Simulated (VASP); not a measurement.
VASP, PAW. Band gap of SrO (rock salt) (no spin-orbit coupling). These are Kohn-Sham gaps, each at the lattice constant of its own functional.

| level | band gap (eV) |
|---|---|
| rev-vdW-DF2 (own cell) | 3.24 |

Task: Estimate the band gap from PBE (own cell), PBEsol (own cell), PBE-D4 (own cell).

Result: 
| Quantity | Value |
|---|---|
| PBE (own cell) | 3.28 eV |
| PBEsol (own cell) | 3.15 eV |
| PBE-D4 (own cell) | 3.27 eV |

Only levels that ran to the end are used. Left out are those held back, those with too coarse a band path, GW runs whose mesh misses a band edge, hybrids' fits of cells that aren't cubic and levels without matching references; a question may draw on a part of the rest.

The compound is SrO in the rock salt structure.
